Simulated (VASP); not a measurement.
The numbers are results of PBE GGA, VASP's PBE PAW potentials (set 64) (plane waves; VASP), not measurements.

The input files of a VASP run:

**KPOINTS**
```
Automatic mesh
0
Gamma
6 6 6
0 0 0
```

INCAR:
```
# general
SYSTEM  = NaI
PREC    = Accurate
ENCUT   = 480
LREAL   = .FALSE.   # projection in real space or not
LASPH   = .TRUE.   # aspherical one-centre terms

# electronic loop
EDIFF   = 1E-7   # SCF stop (eV)
NELM    = 100
ALGO    = Normal
LMAXMIX = 4

# smearing
ISMEAR  = 0
SIGMA   = 0.05   # width (eV)

# functional
GGA     = PE   # PBE

# ions
IBRION  = 2
NSW     = 30   # most ionic steps
ISIF    = 2   # forces and stress, cell fixed
EDIFFG  = -0.01   # ionic stop

# output
LWAVE   = .FALSE.
LCHARG  = .FALSE.
```

POSCAR:
```
NaI
1
    0.0000000000     3.2566474709     3.2566474709
    3.3869133697     0.0000000000     3.2566474709
    3.3869133697     3.2566474709     0.0000000000
Na I
1 1
Direct
  0.0000000000   0.0000000000   0.0000000000
  0.5000000000   0.5000000000   0.5000000000
```

POTCAR, in this order: Na_pv I (PBE.64 set). Program: vasp_std.

The resulting files:

**OSZICAR**
```
       N       E                     dE             d eps       ncg     rms          rms(c)
DAV:   1     0.722975711711E+02    0.72298E+02   -0.65531E+03   660   0.107E+03
DAV:   2     0.851092682593E+00   -0.71446E+02   -0.67160E+02   696   0.219E+02
DAV:   3    -0.527365058111E+01   -0.61247E+01   -0.60881E+01   798   0.665E+01
DAV:   4    -0.545290202912E+01   -0.17925E+00   -0.17913E+00   798   0.121E+01
DAV:   5    -0.545774277248E+01   -0.48407E-02   -0.48407E-02   796   0.203E+00    0.159E+00
DAV:   6    -0.538825497337E+01    0.69488E-01   -0.98794E-02   768   0.203E+00    0.109E+00
DAV:   7    -0.537804619224E+01    0.10209E-01   -0.80673E-02   762   0.171E+00    0.596E-01
DAV:   8    -0.538045528721E+01   -0.24091E-02   -0.59539E-03   696   0.735E-01    0.155E-01
DAV:   9    -0.538041434504E+01    0.40942E-04   -0.14516E-04   732   0.131E-01    0.491E-02
DAV:  10    -0.538043142825E+01   -0.17083E-04   -0.49951E-05   780   0.817E-02    0.703E-03
DAV:  11    -0.538043181883E+01   -0.39058E-06   -0.49449E-06   696   0.240E-02    0.179E-03
DAV:  12    -0.538043209859E+01   -0.27976E-06   -0.53361E-07   747   0.633E-03    0.107E-03
DAV:  13    -0.538043216823E+01   -0.69642E-07   -0.89303E-09   471   0.945E-04
   1 F= -.53804322E+01 E0= -.53804322E+01  d E =-.538043E+01
```

OUTCAR:
```
------------------------ aborting loop because EDIFF is reached ----------------------------------------
  FORCE on cell =-STRESS in cart. coord.  units (eV):
  Direction    XX          YY          ZZ          XY          YZ          ZX
  --------------------------------------------------------------------------------------
  Total       -0.3771721     -0.0873961     -0.0873961      0.0000000      0.0000000      0.0000000
  in kB       -8.4115215     -1.9490681     -1.9490681      0.0000000      0.0000000      0.0000000
  external PRESSURE =      -4.1032192 kB  Pullay stress =       0.0000000 kB
  volume of cell :       71.84
      direct lattice vectors                 reciprocal lattice vectors
     0.000000000  3.256647471  3.256647471    -0.147627041  0.153532123  0.153532123
     3.386913370  0.000000000  3.256647471     0.147627041 -0.153532123  0.153532123
     3.386913370  3.256647471  0.000000000     0.147627041  0.153532123 -0.153532123
  FREE ENERGIE OF THE ION-ELECTRON SYSTEM (eV)
  ---------------------------------------------------
  free  energy   TOTEN  =        -5.3804321682 eV

  energy  without entropy=       -5.3804321682  energy(sigma->0) =       -5.38043217

 reached required accuracy - stopping structural energy minimisation
```
(Selected blocks of OUTCAR.)

**OUTCAR**
```
 val. band max:        0.4457955002   @ k =   0.0000   0.0000   0.0000

 cond. band min:       3.9166185873   @ k =   0.0000   0.0000   0.0000


 Fermi energy:         0.7409729331

 k-point     1 :       0.0000    0.0000    0.0000
  band No.  band energies     occupation
      1     -22.0968      2.00000
      2     -22.0921      2.00000
      3     -22.0921      2.00000
      4     -10.4604      2.00000
      5       0.4034      2.00000
      6       0.4034      2.00000
      7       0.4458      2.00000
      8       3.9166      0.00000
      9       8.1833      0.00000
     10       8.4325      0.00000
     11       8.4325      0.00000

 k-point     2 :       0.1667    0.0000    0.0000
  band No.  band energies     occupation
      1     -22.0972      2.00000
      2     -22.0928      2.00000
      3     -22.0921      2.00000
      4     -10.3979      2.00000
      5      -0.2496      2.00000
      6       0.3496      2.00000
      7       0.3552      2.00000
      8       4.6936      0.00000
      9       7.8388      0.00000
     10       8.3859      0.00000
     11       8.6268      0.00000

 k-point     3 :       0.3333    0.0000    0.0000
  band No.  band energies     occupation
      1     -22.0981      2.00000
      2     -22.0940      2.00000
      3     -22.0921      2.00000
      4     -10.2665      2.00000
      5      -1.1864      2.00000
      6       0.2088      2.00000
      7       0.2478      2.00000
      8       5.4450      0.00000
      9       7.8956      0.00000
     10       8.1705      0.00000
     11       8.2161      0.00000

 k-point     4 :       0.5000   -0.0000   -0.0000
  band No.  band energies     occupation
      1     -22.0988      2.00000
      2     -22.0945      2.00000
      3     -22.0922      2.00000
      4     -10.1973      2.00000
      5      -1.5665      2.00000
      6       0.1403      2.00000
      7       0.1996      2.00000
      8       5.4916      0.00000
      9       7.6827      0.00000
...
```

Unless said otherwise, spin-orbit coupling is left out, though it shifts the bands of the heavy elements here.

The compound is NaI in the rock salt structure. This cell was strained or had an atom moved on purpose.
